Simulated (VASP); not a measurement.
# HgSb: structure and properties in VASP

Aim: relax HgSb, then compute properties on the relaxed cell. The steps: full relaxation (PBEsol + D3(BJ)), second relaxation, single point with fields (PBEsol + D3(BJ)), bands along the symmetry lines (PBEsol + D3(BJ)), total and projected DOS (PBEsol + D3(BJ)), optical spectrum (PBEsol + D3(BJ)), zone-centre phonons (PBEsol + D3(BJ)) and bands along the symmetry lines (PBEsol + D3(BJ)), changed input. The cell is invented: it takes the structure of COD entry 1537926, LaHg (space group 221 there), with some of its atoms replaced by other elements, volume scaled by an estimate. It may not be a known or stable phase. The atoms of the start are displaced at random from the sites of a Pm-3m cell.

Program: VASP 6.6.1. Level of theory: PBEsol with D3(BJ); plane waves and PAW (Hg, Sb); invented cell. Results are calculated unless marked as measured.

This is a report of a sequence of runs, with most program output left out.

## (1) The starting structure

Before any relaxation, the start is as follows. The structure is triclinic, space group P1 (No. 1). The conventional cell has a = 3.498 Å, b = 3.498 Å, c = 3.498 Å, α = 90.00°, β = 90.00°, γ = 90.00°. Nearest to Hg lie 8 Sb at 2.99 to 3.07 Å. Nearest to Sb lie 8 Hg at 2.99 to 3.07 Å. It derives from LaHg. it takes the structure of COD entry 1537926, LaHg (space group 221 there), with some of its atoms replaced by other elements, volume scaled by an estimate. Farther neighbours are not listed.

## (2) Full relaxation (PBEsol + D3(BJ))

Properties are meant for the cell that this level of theory prefers, so cell and atoms are relaxed first (ISIF = 3) until forces and stress are small; EDIFFG sets the threshold. PBEsol restores the gradient expansion of exchange and is tuned for the cells of solids. A dispersion term adds the long-range attraction that semilocal functionals lack. D3 with Becke-Johnson damping keeps a finite attraction at short range.

File INCAR:

```
SYSTEM = HgSb
PREC = Accurate
ENCUT = 400
EDIFF = 1E-06
NELM = 100
ISMEAR = -1
SIGMA = 0.05
LREAL = .FALSE.
ALGO = Normal
GGA = PS
IVDW = 12
NBANDS = 14
LORBIT = 11
LWAVE = .FALSE.
LCHARG = .FALSE.
IBRION = 2
NSW = 60
ISIF = 3
EDIFFG = -0.01
```

File POSCAR:

```
HgSb
1.0
    3.4978650000      0.0000000000      0.0000000000
    0.0000000000      3.4978650000      0.0000000000
    0.0000000000      0.0000000000      3.4978650000
Hg Sb
1 1
Direct
    0.0036600000     -0.0049600000     -0.0062280000
    0.5003800000      0.5026190000      0.5034580000
```

File KPOINTS:

```
Automatic mesh
0
Gamma
6 6 6
0 0 0
```

PAW data sets: Hg and Sb (PBE family, release 64).

Run with:

```console
> mpirun -np 1 vasp_std
```

Run time: 86 s. Hardware: 1 MPI rank of Intel Xeon Platinum 8488C (Sapphire Rapids), shared host; peak memory 0.19 GiB.

This run has no spin polarisation. Its electron count is odd, so without a moment it is a metal by construction. The k-mesh is coarse for a metal. The PAW data sets were made with PBE, which is usual practice but a small mismatch for other functionals. After so large a change of volume the plane waves of the start cell no longer fit, so the final stress carries a basis-set error.

Relaxation path:

```tsv
step	energy less that of the first step (eV)	largest force (eV/Å)	pressure (GPa)	volume (Å³)
1	0.0000	0.1214	10.12	42.80
2	-0.0419	0.0263	-5.66	51.72
3	-0.1285	0.0593	-0.10	47.32
4	-0.1285	0.0603	0.07	47.22
5	-0.1287	0.0519	0.06	47.22
6	-0.1294	0.0284	0.07	47.20
7	-0.1295	0.0182	0.12	47.17
8	-0.1296	0.0014	0.10	47.19
9	-0.1295	0.0008	-0.23	47.39
10	-0.1296	0.0007	-0.02	47.25
```

```tsv
cell as run	before	after	change
a (Å)	3.498	3.616	+3.4 %
b (Å)	3.498	3.615	+3.4 %
c (Å)	3.498	3.614	+3.3 %
α (°)	90.00	89.95	-0.1 %
β (°)	90.00	90.02	+0.0 %
γ (°)	90.00	90.02	+0.0 %
volume (Å³/atom)	21.40	23.63	+10.4 %
```

The atoms that moved most (Å, as changes of fractional coordinates times the final cell):

```tsv
atom	dx	dy	dz	length
Hg1	-0.006	0.014	0.017	0.023
Sb2	0.006	-0.014	-0.017	0.023
```

The relaxed structure:

```xyz
2
Lattice="3.6165 -0.0006 -0.0007 -0.0006 3.6152 0.0017 -0.0007 0.0017 3.6142" Properties=species:S:1:pos:R:3 pbc="T T T"
Hg    0.0073   -0.0044   -0.0052
Sb    1.8149    1.8040    1.8027
```

This step gave:

```
electrons                       : 17
bands                           : 14
irreducible k-points            : 112
symmetry operations             : 1
free energy (TOTEN)             : -5.687 eV
energy at zero smearing         : -5.684 eV
Fermi energy                    : 6.526 eV
pressure                        : -0.02039 GPa
metallic                        : yes
SCF cycles over all ionic steps : 65
```

It ends with a largest force of 0.001 eV/Å and a pressure of -0.02 GPa.

## (3) Second relaxation

The basis stayed that of the start cell while the cell moved. A rerun from the cell reached resets it; the error of the finite cutoff stays. The mesh changes with the cell too.

INCAR is that of step 2.

File POSCAR:

```
HgSb
1.0
    3.6152940100      0.0000000000      0.0000000000
    0.0000000000      3.6152940100      0.0000000000
    0.0000000000      0.0000000000      3.6152940100
Hg Sb
1 1
Direct
    0.5000000000      0.5000000000      0.5000000000
    0.0000000000      0.0000000000      0.0000000000
```

File KPOINTS:

```
Automatic mesh
0
Gamma
5 5 5
0 0 0
```

The cell reached was symmetrised within 0.01 Å before this step, which raises the operations from 1 to 48, which the run then keeps.

Run with:

```console
> mpirun -np 1 vasp_std
```

Wall time 7 s (1 MPI rank); peak memory 0.14 GiB.

The run keeps the 48 symmetry operations of its start, so it cannot find a distortion of lower symmetry.

Relaxation path:

```tsv
step	energy less that of the first step (eV)	largest force (eV/Å)	pressure (GPa)	volume (Å³)
1	0.0000	0.0000	-0.70	47.25
2	-0.0005	0.0000	0.50	46.55
3	-0.0009	0.0000	0.06	46.83
```

```tsv
conventional cell, symmetrised	before	after	change
a (Å)	3.615	3.605	-0.3 %
b (Å)	3.615	3.605	-0.3 %
c (Å)	3.615	3.605	-0.3 %
volume (Å³/atom)	23.63	23.42	-0.9 %
```

The relaxed structure:

```
Hg Sb
1.0
     3.60454    0.00000    0.00000
     0.00000    3.60454    0.00000
     0.00000    0.00000    3.60454
Hg Sb
1 1
Direct
  0.50000 0.50000 0.50000
  0.00000 0.00000 0.00000
```

Numbers from this step:

```yaml
irreducible_k_points: 10
symmetry_operations: 48
free_energy_toten: -5.837 eV
energy_at_zero_smearing: -5.830 eV
fermi_energy: 6.662 eV
pressure: 0.05887 GPa
scf_cycles_over_all_ionic_steps: 25
```

It ends with forces that vanish by symmetry and a pressure of 0.06 GPa.

## (4) Single point with fields (PBEsol + D3(BJ))

A single point on the relaxed cell gives a clean self-consistent state, with density, ELF and potential written out.

Edit INCAR of step 3 so:

```diff
@@ -14,6 +14,5 @@
 LWAVE = .FALSE.
-LCHARG = .FALSE.
-IBRION = 2
-NSW = 60
-ISIF = 3
-EDIFFG = -0.01
+LCHARG = .TRUE.
+ISIF = 2
+LELF = .TRUE.
+LVHAR = .TRUE.
```

File POSCAR:

```
HgSb
1.0
    3.6045415904      0.0000000000      0.0000000000
    0.0000000000      3.6045415904      0.0000000000
    0.0000000000      0.0000000000      3.6045415904
Hg Sb
1 1
Direct
    0.5000000000      0.5000000000      0.5000000000
    0.0000000000      0.0000000000      0.0000000000
```

KPOINTS is that of step 3.

Run with:

```console
> mpirun -np 1 vasp_std
```

Run time: 5 s. Hardware: 1 MPI rank; peak memory 0.14 GiB.

This step gave:

| Property | Result |
| --- | --- |
| SCF cycles | 12 |
| pressure | -0.008611 GPa |

Valence electrons inside each PAW sphere by angular momentum. Sphere charges, by row:

```tsv
atom	s (e)	p (e)	d (e)	tot (e)
Hg1	0.894	0.34	9.299	10.53
Sb2	1.264	1.027	0.04	2.331
```

Valence density in the ac plane at fractional y = 0.000, with atoms of Sb within 0.2 Å of it. It is the smooth field of the valence electrons, not physical close to the nuclei.

Ten even steps from '_' (-0.30 e/Å³) to '@' (0.36 e/Å³), each cell a mean:
```
::==%%@@@@##******##@@@@##--
**##@@@@%%##******##%%@@@@##
@@@@@@@@##********##%%@@@@@@
@@@@%%####**********##%%%%@@
######********++******######
****************************
**********++******++********
****************************
######********++********####
@@%%%%##************####%%@@
@@@@@@%%##**********##@@@@@@
##%%@@@@%%##******##%%@@@@%%
::++%%@@%%##******##@@@@##==
__::##@@@@##******##@@@@**::
```
Columns run along a (3.6 Å), rows up along c (3.6 Å). Atoms in or near the plane, at fractional coordinates: Sb at (0.00, 0.00).

ELF in the ac plane at fractional y = 0.000, with atoms of Sb within 0.2 Å of it. It is the smooth field of the valence electrons, not physical close to the nuclei.

Ten even steps from '0' (0.09) to '9' (0.83), each cell a mean:
```
89998521369999
99998421258999
99986311147999
99864200124789
76532100012456
33211000001123
11100000000111
22110000000122
65431000012345
88753100124688
99985310136899
99997411258999
89998521369999
88998621379998
```
Columns run along a (3.6 Å), rows up along c (3.6 Å). Atoms in or near the plane, at fractional coordinates: Sb at (0.00, 0.00).

Electrostatic potential energy in the ac plane at fractional y = 0.000, with atoms of Sb within 0.2 Å of it. With pseudopotentials it is smooth inside the atoms' cores, unlike the true potential.

Ten even steps from '_' (-91 eV) to '@' (2 eV), each cell a mean:
```
____::++%%@@@@@@@@@@%%==..__
__..--##%%@@@@@@@@@@%%**--..
--==**%%@@@@@@@@@@@@@@%%**==
##%%%%@@@@@@@@@@@@@@@@@@%%%%
@@@@@@@@@@@@@@@@@@@@@@@@@@@@
@@@@@@@@@@@@@@@@@@@@@@@@@@@@
@@@@@@@@@@@@@@@@@@@@@@@@@@@@
@@@@@@@@@@@@@@@@@@@@@@@@@@@@
@@@@@@@@@@@@@@@@@@@@@@@@@@@@
%%%%@@@@@@@@@@@@@@@@@@@@%%%%
++**##@@@@@@@@@@@@@@@@%%##++
..::==##@@@@@@@@@@@@%%**--::
____::**%%@@@@@@@@@@%%==..__
____..++%%@@@@@@@@@@##--____
```
Columns run along a (3.6 Å; values clipped at the 3rd and 97th percentile), rows up along c (3.6 Å). Atoms in or near the plane, at fractional coordinates: Sb at (0.00, 0.00).

In this run the pressure is -0.01 GPa, small enough to go on.

## (5) Bands along the symmetry lines (PBEsol + D3(BJ))

Levels along the symmetry lines show where the bands peak and cross; KPOINTS_OPT computes them in the converged potential.

File INCAR:

```
SYSTEM = HgSb
PREC = Accurate
ENCUT = 400
EDIFF = 1E-06
NELM = 100
ISMEAR = -1
SIGMA = 0.05
LREAL = .FALSE.
ALGO = Normal
GGA = PS
IVDW = 12
NBANDS = 20
LORBIT = 11
LWAVE = .FALSE.
LCHARG = .FALSE.
```

POSCAR is that of step 4.

KPOINTS is that of step 4.

File KPOINTS_OPT:

```
Line mode
16
Line-mode
Reciprocal
  0.00000000   0.00000000   0.00000000 GAMMA
  0.00000000   0.50000000   0.00000000 X

  0.00000000   0.50000000   0.00000000 X
  0.50000000   0.50000000   0.00000000 M

  0.50000000   0.50000000   0.00000000 M
  0.00000000   0.00000000   0.00000000 GAMMA

  0.00000000   0.00000000   0.00000000 GAMMA
  0.50000000   0.50000000   0.50000000 R

  0.50000000   0.50000000   0.50000000 R
  0.00000000   0.50000000   0.00000000 X

  0.50000000   0.50000000   0.00000000 M
  0.50000000   0.50000000   0.50000000 R
```

Run with:

```console
> mpirun -np 1 vasp_std
```

Wall time 13 s (1 MPI rank); peak memory 0.15 GiB.

Spin-orbit coupling is off here; with elements this heavy it splits and shifts levels by tenths of an eV or more.

This step gave:

| Item | Value |
| --- | --- |
| bands | 20 |
| pressure | -0.006189 GPa |

Electronic bands along the path, in eV, zero at the Fermi level; # counts the bands kept:

```tsv
point	#6	#7	#8	#9	#10	#11	#12	#13
Γ	-6.94	-0.92	-0.35	-0.35	-0.35	5.59	5.59	11.42
0.53 of the way	-6.93	-4.75	0.78	0.78	1.84	5.65	7.21	7.97
X	-6.93	-6.04	2.28	2.28	3.77	3.93	5.54	5.54
0.47 of the way	-7.01	-5.90	-1.42	0.17	2.29	5.49	6.42	6.99
M	-5.64	-4.70	-4.70	-3.52	2.30	7.21	7.21	8.41
0.47 of the way	-7.07	-4.27	-2.98	1.51	2.27	4.79	7.64	8.65
Γ	-6.94	-0.92	-0.35	-0.35	-0.35	5.59	5.59	11.42
0.47 of the way	-7.10	-4.09	-1.68	-1.68	2.55	5.71	5.71	8.05
R	-6.58	-1.49	-0.95	-0.95	-0.95	0.40	0.40	0.40
0.47 of the way	-6.35	-5.20	-2.16	-0.25	-0.13	2.20	5.23	7.09
X	-6.93	-6.04	2.28	2.28	3.77	3.93	5.54	5.54
jump to M	-5.64	-4.70	-4.70	-3.52	2.30	7.21	7.21	8.41
0.53 of the way	-6.29	-3.17	-3.17	-2.92	0.09	3.44	3.44	3.66
R	-6.58	-1.49	-0.95	-0.95	-0.95	0.40	0.40	0.40
```

Of the projections kept (Hg, Sb), the largest for each band there; the rest of the weight can lie on other orbitals:

```tsv
point	#6	#7	#8	#9	#10	#11	#12	#13
Γ	Hg 1.00	Hg 0.58	Sb 0.77	Sb 0.78	Sb 0.77	Sb 0.58	Sb 0.58	Hg 0.60
X	Hg 1.00	Hg 0.95	Sb 0.85	Sb 0.85	Hg 0.55	Hg 0.50	Hg 0.71	Hg 0.71
M	Hg 0.72	Sb 0.68	Sb 0.68	Hg 0.97	Sb 1.00	Hg 0.58	Hg 0.58	Hg 1.00
Γ	Hg 1.00	Hg 0.58	Sb 0.77	Sb 0.77	Sb 0.77	Sb 0.58	Sb 0.58	Hg 0.60
R	Hg 1.00	Hg 1.00	Sb 0.59	Sb 0.59	Sb 0.59	Hg 0.83	Hg 0.83	Hg 0.83
X	Hg 1.00	Hg 0.95	Sb 0.85	Sb 0.85	Hg 0.55	Hg 0.50	Hg 0.71	Hg 0.71
```

There is no gap at this level.

## (6) Total and projected DOS (PBEsol + D3(BJ))

Here the states are counted by energy and projected on the atoms. The mesh is finer than in the run before.

Edit INCAR of step 5 so:

```diff
@@ -5,3 +5,3 @@
 NELM = 100
-ISMEAR = -1
+ISMEAR = -5
 SIGMA = 0.05
@@ -15 +15,2 @@
 LCHARG = .FALSE.
+NEDOS = 2001
```

POSCAR is that of step 5.

File KPOINTS:

```
Automatic mesh
0
Gamma
8 8 8
0 0 0
```

Run with:

```console
> mpirun -np 1 vasp_std
```

The job ended after 9.4 s (1 MPI rank; peak memory 0.16 GiB).

With tetrahedra the forces and stress of a metal are not exact derivatives of the energy.

This step gave:

```
irreducible k-points   : 35
free energy (TOTEN)    : -5.695 eV
Fermi energy           : 6.556 eV
pressure               : 0.4482 GPa
DOS at the Fermi level : 1.213 states/eV/cell
```

The density of states has structure finer than the step of the table below, so its rows give means over 1 eV, whole bins alone (the curve runs from -12.0 to 8.00 eV). Peaks (eV: height): total -7.4: 9.79, -7.2: 16.7, -7.0: 13.7, 7.8: 2.29; Hg d -7.4: 8.18, -7.2: 14.9, -7.0: 12.4.

States under -12.0 eV and over 8.0 eV are left out. Density of states against energy, zero at the Fermi level; means over each step; values in states/eV/cell:

```tsv
energy (eV)	total	Hg d
-11	0.534	0.0166
-10	1.14	0.163
-9	0.179	0.0529
-8	1.65	1.17
-7	7.74	6.78
-6	0.834	0.517
-5	1.05	0.267
-4	0.660	0.0837
-3	0.621	0.0503
-2	0.938	0.0738
-1	0.937	0.0668
0	1.13	0.0827
1	1.07	0.0641
2	0.979	0.0397
3	0.806	0.0300
4	0.427	0.0217
5	1.11	0.0469
6	1.34	0.0483
7	1.48	0.0442
```

The finer mesh and the other smearing move the Fermi level by -0.11 eV from the 5×5×5 run, one measure of the sampling error in the zero of the bands above.

## (7) Optical spectrum (PBEsol + D3(BJ))

LOPTICS sums transitions from filled to empty bands. NBANDS is raised for it.

File INCAR:

```
SYSTEM = HgSb
PREC = Accurate
ENCUT = 400
EDIFF = 1E-06
NELM = 100
ISMEAR = -1
SIGMA = 0.05
LREAL = .FALSE.
ALGO = Normal
GGA = PS
IVDW = 12
NBANDS = 24
LORBIT = 11
LWAVE = .FALSE.
LCHARG = .FALSE.
LOPTICS = .TRUE.
NEDOS = 1500
CSHIFT = 0.1
```

POSCAR is that of step 6.

KPOINTS is that of step 6.

Run with:

```console
> mpirun -np 1 vasp_std
```

It took 13 s on 1 MPI rank; peak memory 0.18 GiB.

These are independent-particle spectra without excitons or local fields, and fine structure depends on the mesh and on CSHIFT. The intraband (Drude) part is not in this spectrum.

This step gave:

```yaml
bands: 24
free_energy_toten: -5.686 eV
energy_at_zero_smearing: -5.679 eV
fermi_energy: 6.55 eV
pressure: 0.4274 GPa
```

The imaginary dielectric function, xx has structure finer than the step of the table below, so its rows give means over 1 eV, whole bins alone (the curve runs from 0 to 25.0 eV). Peaks (eV: height): 1.3: 51.3.

Table of imaginary dielectric function, xx by photon energy; means over each step:

photon energy (eV), imaginary dielectric function, xx and a bar:
```
        1       26.0 ##############################
        2       25.9 ##############################
        3       12.5 ##############
        4        5.3 ######
        5        2.0 ##
        6        2.3 ##
        7        2.2 ##
        8        2.3 ##
        9        1.2 #
       10        1.0 #
       11        0.8 #
       12        1.0 #
       13        1.1 #
       14        1.0 #
       15        0.7 
       16        0.5 
       17        0.4 
       18        0.3 
       19        0.4 
       20        0.5 
       21        0.5 
       22        0.4 
       23        0.4 
       24        0.4
```

(Continued in part 2 of 2.)

[Lines on the potential files, build, host, timing and source positions are cut from VASP's logs without a mark.]

[Logs are printed without paths, hosts, clocks, repeated set-up lines and the standing remarks that a program may print on its own settings, such as how far it seeks lower states.]

[Hosts, paths, dates, database ids (printed as entryN), source tags and the programs' standing remarks are cut or masked in the printed files.]

[A measured line is paired with the nearest computed mode of its activity, which favours agreement.]

[In band tables of VASP the shares of atoms and orbitals are scaled to a sum of 1 inside the atoms' spheres.]
